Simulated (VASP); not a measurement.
KZnF$_{3}$ (cubic perovskite): the bulk modulus from VASP (plane waves, PAW) at several levels of theory. Static lattice, third-order Birch-Murnaghan fit over five volumes.

```
level   bulk modulus (GPa)
------  ------------------
LDA                   95.4
PBE                   69.7
PBEsol                79.4
SCAN                  91.4
r2SCAN                87.8
```

The cell of the LDA run:

```cif
data_F3KZn
_chemical_formula_sum 'K1 Zn1 F3'
_space_group_name_H-M_alt 'Pm-3m'
_space_group_IT_number 221
_space_group_name_Hall '-P 4 2 3'
_cell_length_a 3.98578
_cell_length_b 3.98578
_cell_length_c 3.98578
_cell_angle_alpha 90.000
_cell_angle_beta 90.000
_cell_angle_gamma 90.000
loop_
_atom_site_label
_atom_site_type_symbol
_atom_site_symmetry_multiplicity
_atom_site_Wyckoff_symbol
_atom_site_fract_x
_atom_site_fract_y
_atom_site_fract_z
_atom_site_occupancy
K1 K 1 a 0.00000 0.00000 0.00000 1
Zn1 Zn 1 b 0.50000 0.50000 0.50000 1
F1 F 3 c 0.00000 0.50000 0.50000 1
```

Only levels that ran to the end are used. Left out are those held back, those with too coarse a band path, GW runs whose mesh misses a band edge, hybrids' fits of cells that aren't cubic and levels without matching references; a question may draw on a part of the rest.

The compound is KZnF3 in the cubic perovskite structure.
